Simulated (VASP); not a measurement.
Method: PBE GGA, VASP's PBE PAW potentials (set 64) (plane waves; VASP).

The input files of a VASP run:

**KPOINTS**
```
K-points
0
Gamma
10 7 1
0 0 0
```

### INCAR
```
LCHARG = .False.
LDIPOL = .True.
PREC = Normal
ISMEAR = 1
ENCUT = 400
IDIPOL = 3
DIPOL = 0.5 0.5 0.5
SYSTEM = CoGa(110) slab
EDIFF = 1E-5   # SCF stop (eV)
ISIF = 2   # forces and stress, cell fixed
GGA = PE
NELM = 100   # most electronic steps
IBRION = 2   # conjugate gradients
ALGO = Normal
NELMIN = 4
LMAXMIX = 4   # l cut-off of mixed one-centre charges
SIGMA = 0.1   # width (eV)
EDIFFG = -0.03
LASPH = .True.   # aspherical one-centre terms
NSW = 50   # most ionic steps
LWAVE = .True.
LREAL = .False.
```

POSCAR:
```
CoGa(110) slab
1
    2.8821118437     0.0000000000     0.0000000000
    0.0000000000     4.0759215979     0.0000000000
    0.0000000000     0.0000000000    29.2767252791
Ga Co
7 7
Direct
  0.5000000000   0.0000000000   0.2911690000
  0.5000000000   0.5000000000   0.3607790000
  0.5000000000   0.0000000000   0.4303900000
  0.5000000000   0.5000000000   0.5000000000
  0.5000000000   0.0000000000   0.5696100000
  0.5000000000   0.5000000000   0.6392210000
  0.5000000000   0.0000000000   0.7088310000
  0.0000000000   0.5000000000   0.2911690000
  0.0000000000   0.0000000000   0.3607790000
  0.0000000000   0.5000000000   0.4303900000
  0.0000000000   0.0000000000   0.5000000000
  0.0000000000   0.5000000000   0.5696100000
  0.0000000000   0.0000000000   0.6392210000
  0.0000000000   0.5000000000   0.7088310000
```

POTCAR, in this order: Ga_d Co (PBE.64 set). Program: vasp_std.

The run wrote:

### OSZICAR
```
...
   3 F= -.71280867E+02 E0= -.71282185E+02  d E =-.275182E+00
       N       E                     dE             d eps       ncg     rms          rms(c)
DAV:   1    -0.712796157903E+02    0.12495E-02   -0.68824E-01  4660   0.257E+00    0.637E-02
DAV:   2    -0.712815377927E+02   -0.19220E-02   -0.19886E-02  6328   0.686E-01    0.647E-02
DAV:   3    -0.712816694235E+02   -0.13163E-03   -0.11974E-03  6024   0.278E-01    0.124E-01
DAV:   4    -0.712815939968E+02    0.75427E-04   -0.36010E-04  5204   0.195E-01    0.486E-02
DAV:   5    -0.712816186400E+02   -0.24643E-04   -0.19129E-04  4696   0.123E-01    0.750E-02
DAV:   6    -0.712816081072E+02    0.10533E-04   -0.29856E-04  4216   0.176E-01    0.561E-02
DAV:   7    -0.712816012708E+02    0.68365E-05   -0.18669E-04  4440   0.159E-01    0.497E-02
DAV:   8    -0.712815877019E+02    0.13569E-04   -0.89777E-05  3984   0.987E-02    0.243E-02
DAV:   9    -0.712815856461E+02    0.20557E-05   -0.17455E-05  2932   0.479E-02
   4 F= -.71281586E+02 E0= -.71282759E+02  d E =-.275901E+00
       N       E                     dE             d eps       ncg     rms          rms(c)
DAV:   1    -0.712753297253E+02    0.62580E-02   -0.11858E+01  5492   0.104E+01    0.444E-01
DAV:   2    -0.713855904479E+02   -0.11026E+00   -0.66859E-01  6488   0.678E+00    0.305E+00
DAV:   3    -0.713146413289E+02    0.70949E-01   -0.20437E-01  5356   0.507E+00    0.326E-01
DAV:   4    -0.713161077421E+02   -0.14664E-02   -0.19779E-02  6276   0.105E+00    0.385E-01
DAV:   5    -0.713156581997E+02    0.44954E-03   -0.54999E-03  6152   0.725E-01    0.205E-01
DAV:   6    -0.713155653598E+02    0.92840E-04   -0.12146E-03  5092   0.322E-01    0.166E-01
DAV:   7    -0.713156659612E+02   -0.10060E-03   -0.17266E-03  4836   0.389E-01    0.209E-01
DAV:   8    -0.713154032745E+02    0.26269E-03   -0.79946E-04  5216   0.279E-01    0.451E-02
DAV:   9    -0.713153938466E+02    0.94278E-05   -0.17210E-04  5372   0.109E-01    0.259E-02
DAV:  10    -0.713153922523E+02    0.15944E-05   -0.69759E-05  4648   0.825E-02
   5 F= -.71315392E+02 E0= -.71316854E+02  d E =-.338066E-01
       N       E                     dE             d eps       ncg     rms          rms(c)
DAV:   1    -0.712535505795E+02    0.61843E-01   -0.20263E+01  5456   0.137E+01    0.602E-01
DAV:   2    -0.714582001748E+02   -0.20465E+00   -0.12329E+00  6516   0.918E+00    0.414E+00
DAV:   3    -0.713259610044E+02    0.13224E+00   -0.36372E-01  5592   0.675E+00    0.418E-01
DAV:   4    -0.713289661615E+02   -0.30052E-02   -0.37278E-02  6228   0.139E+00    0.525E-01
DAV:   5    -0.713281249114E+02    0.84125E-03   -0.10083E-02  6128   0.998E-01    0.271E-01
DAV:   6    -0.713278330702E+02    0.29184E-03   -0.20049E-03  5228   0.398E-01    0.180E-01
DAV:   7    -0.713284652621E+02   -0.63219E-03   -0.37727E-03  5256   0.549E-01    0.378E-01
DAV:   8    -0.713276065756E+02    0.85869E-03   -0.25556E-03  5128   0.504E-01    0.705E-02
DAV:   9    -0.713275913674E+02    0.15208E-04   -0.35730E-04  5484   0.148E-01    0.428E-02
DAV:  10    -0.713275839726E+02    0.73947E-05   -0.15650E-04  5068   0.127E-01    0.164E-02
DAV:  11    -0.713275856033E+02   -0.16307E-05   -0.21280E-05  2912   0.502E-02
   6 F= -.71327586E+02 E0= -.71329289E+02  d E =-.460000E-01
       N       E                     dE             d eps       ncg     rms          rms(c)
DAV:   1    -0.713264893011E+02    0.10947E-02   -0.60137E-01  5424   0.229E+00    0.103E-01
DAV:   2    -0.713326146790E+02   -0.61254E-02   -0.32273E-02  6596   0.156E+00    0.810E-01
DAV:   3    -0.713280496005E+02    0.45651E-02   -0.12635E-02  5356   0.119E+00    0.793E-02
DAV:   4    -0.713281347216E+02   -0.85121E-04   -0.10349E-03  6448   0.218E-01    0.796E-02
DAV:   5    -0.713281193316E+02    0.15390E-04   -0.21901E-04  5372   0.132E-01    0.436E-02
DAV:   6    -0.713281285056E+02   -0.91740E-05   -0.74621E-05  4008   0.769E-02
   7 F= -.71328129E+02 E0= -.71329799E+02  d E =-.465429E-01
       N       E                     dE             d eps       ncg     rms          rms(c)
DAV:   1    -0.713252886645E+02    0.28307E-02   -0.30594E+00  4672   0.521E+00    0.175E-01
DAV:   2    -0.713366596690E+02   -0.11371E-01   -0.93053E-02  7020   0.209E+00    0.770E-01
DAV:   3    -0.713332804135E+02    0.33793E-02   -0.15495E-02  5344   0.129E+00    0.134E-01
DAV:   4    -0.713334889517E+02   -0.20854E-03   -0.29299E-03  5860   0.359E-01    0.173E-01
DAV:   5    -0.713334858490E+02    0.31027E-05   -0.14048E-03  5080   0.364E-01    0.159E-01
DAV:   6    -0.713333377445E+02    0.14810E-03   -0.74021E-04  5060   0.296E-01    0.774E-02
DAV:   7    -0.713335623326E+02   -0.22459E-03   -0.11518E-03  5996   0.336E-01    0.208E-01
DAV:   8    -0.713332866264E+02    0.27571E-03   -0.73343E-04  5112   0.269E-01    0.288E-02
DAV:   9    -0.713332831381E+02    0.34883E-05   -0.71081E-05  4540   0.694E-02
   8 F= -.71333283E+02 E0= -.71335124E+02  d E =-.515463E-02
       N       E                     dE             d eps       ncg     rms          rms(c)
DAV:   1    -0.713326062199E+02    0.68041E-03   -0.45250E-01  4692   0.200E+00    0.702E-02
DAV:   2    -0.713344677731E+02   -0.18616E-02   -0.13700E-02  6920   0.863E-01    0.361E-01
DAV:   3    -0.713337180031E+02    0.74977E-03   -0.27249E-03  5404   0.542E-01    0.491E-02
DAV:   4    -0.713338019314E+02   -0.83928E-04   -0.58880E-04  6440   0.163E-01    0.964E-02
DAV:   5    -0.713337578469E+02    0.44084E-04   -0.27416E-04  4544   0.170E-01    0.411E-02
DAV:   6    -0.713337546895E+02    0.31575E-05   -0.85548E-05  4304   0.996E-02
   9 F= -.71333755E+02 E0= -.71335635E+02  d E =-.562618E-02
       N       E                     dE             d eps       ncg     rms          rms(c)
DAV:   1    -0.713332330679E+02    0.52478E-03   -0.52046E-01  4900   0.240E+00    0.161E-01
DAV:   2    -0.713444292173E+02   -0.11196E-01   -0.51760E-02  6216   0.199E+00    0.127E+00
DAV:   3    -0.713345208008E+02    0.99084E-02   -0.28229E-02  5272   0.164E+00    0.964E-02
DAV:   4    -0.713347271472E+02   -0.20635E-03   -0.20883E-03  6424   0.253E-01    0.690E-02
DAV:   5    -0.713347202760E+02    0.68712E-05   -0.20992E-04  4732   0.129E-01    0.479E-02
DAV:   6    -0.713347245590E+02   -0.42830E-05   -0.11470E-04  3960   0.106E-01    0.502E-02
DAV:   7    -0.713347209269E+02    0.36321E-05   -0.94067E-05  4072   0.119E-01
  10 F= -.71334721E+02 E0= -.71336614E+02  d E =-.966237E-03
       N       E                     dE             d eps       ncg     rms          rms(c)
DAV:   1    -0.713346018626E+02    0.12270E-03   -0.68924E-02  4912   0.873E-01    0.427E-02
DAV:   2    -0.713353324748E+02   -0.73061E-03   -0.34319E-03  6184   0.539E-01    0.303E-01
DAV:   3    -0.713347787893E+02    0.55369E-03   -0.13808E-03  5164   0.393E-01    0.243E-02
DAV:   4    -0.713348059130E+02   -0.27124E-04   -0.21939E-04  5532   0.103E-01    0.381E-02
DAV:   5    -0.713347973306E+02    0.85824E-05   -0.40268E-05  3420   0.641E-02
  11 F= -.71334797E+02 E0= -.71336677E+02  d E =-.104264E-02
       N       E                     dE             d eps       ncg     rms          rms(c)
DAV:   1    -0.713347507919E+02    0.55121E-04   -0.17120E-01  4452   0.123E+00    0.644E-02
DAV:   2    -0.713366320115E+02   -0.18812E-02   -0.81146E-03  6728   0.869E-01    0.481E-01
DAV:   3    -0.713350379283E+02    0.15941E-02   -0.47942E-03  5388   0.718E-01    0.398E-02
DAV:   4    -0.713351427788E+02   -0.10485E-03   -0.80599E-04  7104   0.171E-01    0.932E-02
DAV:   5    -0.713350937482E+02    0.49031E-04   -0.15941E-04  4408   0.125E-01    0.269E-02
DAV:   6    -0.713351160069E+02   -0.22259E-04   -0.10837E-04  4348   0.898E-02    0.648E-02
DAV:   7    -0.713350940648E+02    0.21942E-04   -0.90121E-05  4136   0.108E-01    0.241E-02
DAV:   8    -0.713350930400E+02    0.10248E-05   -0.17552E-05  3316   0.452E-02
  12 F= -.71335093E+02 E0= -.71336963E+02  d E =-.295709E-03
```

OUTCAR:
```
------------------------ aborting loop because EDIFF is reached ----------------------------------------
  FORCE on cell =-STRESS in cart. coord.  units (eV):
  Direction    XX          YY          ZZ          XY          YZ          ZX
  --------------------------------------------------------------------------------------
  Total       -6.7474932     -6.1937822     -0.0346625      0.0000000      0.0000000      0.0000000
  in kB      -31.4335831    -28.8540889     -0.1614774      0.0000000      0.0000000      0.0000000
  external PRESSURE =     -20.1497164 kB  Pullay stress =       0.0000000 kB
  volume of cell :      343.92
      direct lattice vectors                 reciprocal lattice vectors
     2.882111844  0.000000000  0.000000000     0.346967798  0.000000000  0.000000000
     0.000000000  4.075921598  0.000000000     0.000000000  0.245343286  0.000000000
     0.000000000  0.000000000 29.276725279     0.000000000  0.000000000  0.034156826
 POSITION                                       TOTAL-FORCE (eV/Angst)
 -----------------------------------------------------------------------------------
      1.44106      4.07592      8.32691        -0.000000     -0.000000     -0.005845
      1.44106      2.03796     10.56441        -0.000000     -0.000000     -0.011274
      1.44106      4.07592     12.59235        -0.000000     -0.000000      0.000343
      1.44106      2.03796     14.63836        -0.000000     -0.000000     -0.000000
      1.44106      4.07592     16.68437        -0.000000     -0.000000     -0.000343
      1.44106      2.03796     18.71231        -0.000000     -0.000000      0.011274
      1.44106      0.00000     20.94982        -0.000000      0.000000      0.005845
      2.88211      2.03796      8.64524        -0.000000     -0.000000     -0.009602
      0.00000      4.07592     10.60752        -0.000000      0.000000     -0.016138
      0.00000      2.03796     12.62596        -0.000000     -0.000000     -0.016233
      0.00000      4.07592     14.63836        -0.000000     -0.000000     -0.000000
      0.00000      2.03796     16.65076        -0.000000     -0.000000      0.016233
      0.00000      0.00000     18.66921        -0.000000      0.000000      0.016138
      0.00000      2.03796     20.63149         0.000000     -0.000000      0.009602
 -----------------------------------------------------------------------------------
    total drift:                                0.000000     -0.000000      0.000000
  FREE ENERGIE OF THE ION-ELECTRON SYSTEM (eV)
  ---------------------------------------------------
  free  energy   TOTEN  =       -71.3350930400 eV

  energy  without entropy=      -71.3407042226  energy(sigma->0) =      -71.33696343

 reached required accuracy - stopping structural energy minimisation
```
(Selected blocks of OUTCAR.)

**CONTCAR**
```
CoGa(110) slab
   1.00000000000000
     2.8821118437000002    0.0000000000000000    0.0000000000000000
     0.0000000000000000    4.0759215978999999    0.0000000000000000
     0.0000000000000000    0.0000000000000000   29.2767252790999990
  Ga              Co
     7     7
Direct
     0.5000000000000000    1.0000000000000000    0.2844208000350896
     0.5000000000000000    0.5000000000000000    0.3608468054939136
     0.5000000000000000    1.0000000000000000    0.4301148197587141
     0.5000000000000000    0.5000000000000000    0.5000000000000000
     0.5000000000000000    1.0000000000000000    0.5698851802412860
     0.5000000000000000    0.5000000000000000    0.6391531945060865
     0.5000000000000000    0.0000000000000000    0.7155791999649106
     1.0000000000000000    0.5000000000000000    0.2952938620654955
     0.0000000000000000    1.0000000000000000    0.3623191750693723
     0.0000000000000000    0.5000000000000000    0.4312627317231535
     0.0000000000000000    1.0000000000000000    0.5000000000000000
     0.0000000000000000    0.5000000000000000    0.5687372682768467
     0.0000000000000000    0.0000000000000000    0.6376808249306277
     0.0000000000000000    0.5000000000000000    0.7047061379345044
```

OUTCAR:
```
 val. band max:        2.1382613634   @ k =   0.5000   0.4286   0.0000

 cond. band min:       2.2356295396   @ k =   0.4000   0.4286   0.0000


 Fermi energy:         2.1552289598

 k-point     1 :       0.0000    0.0000    0.0000
  band No.  band energies     occupation
      1     -12.8655      2.00000
      2     -12.8344      2.00000
      3     -12.8261      2.00000
      4     -12.7792      2.00000
      5     -12.7534      2.00000
      6     -12.6894      2.00000
      7     -12.6804      2.00000
      8     -12.6460      2.00000
      9     -12.6427      2.00000
     10     -12.6017      2.00000
     11     -12.5737      2.00000
     12     -12.5697      2.00000
     13     -12.5694      2.00000
     14     -12.5618      2.00000
     15     -12.5533      2.00000
     16     -12.5479      2.00000
     17     -12.5383      2.00000
     18     -12.4366      2.00000
     19     -12.4353      2.00000
     20     -12.3728      2.00000
     21     -12.3627      2.00000
     22     -12.3624      2.00000
     23     -12.3610      2.00000
     24     -12.3609      2.00000
     25     -12.3449      2.00000
     26     -12.3282      2.00000
     27     -12.3282      2.00000
     28     -12.1661      2.00000
     29     -12.1661      2.00000
     30     -12.1250      2.00000
     31     -12.1250      2.00000
     32     -12.1190      2.00000
     33     -12.1181      2.00000
     34     -12.0882      2.00000
     35     -12.0882      2.00000
     36      -9.5387      2.00000
     37      -8.8374      2.00000
     38      -7.8988      2.00000
     39      -6.8359      2.00000
     40      -5.6924      2.00000
     41      -4.5147      2.00000
     42      -3.8344      2.00000
     43      -1.1897      2.00000
     44      -1.0554      2.00000
     45      -0.7544      2.00000
     46      -0.5380      2.00000
     47      -0.4818      2.00000
     48      -0.3789      2.00000
     49      -0.3765      2.00000
     50      -0.3060      2.00000
     51      -0.2010      2.00000
...
```

The cell is a thin slab with vacuum, built from CoGa (CsCl type): (110) face. The run is not spin-polarised, so no magnetic state was tried.
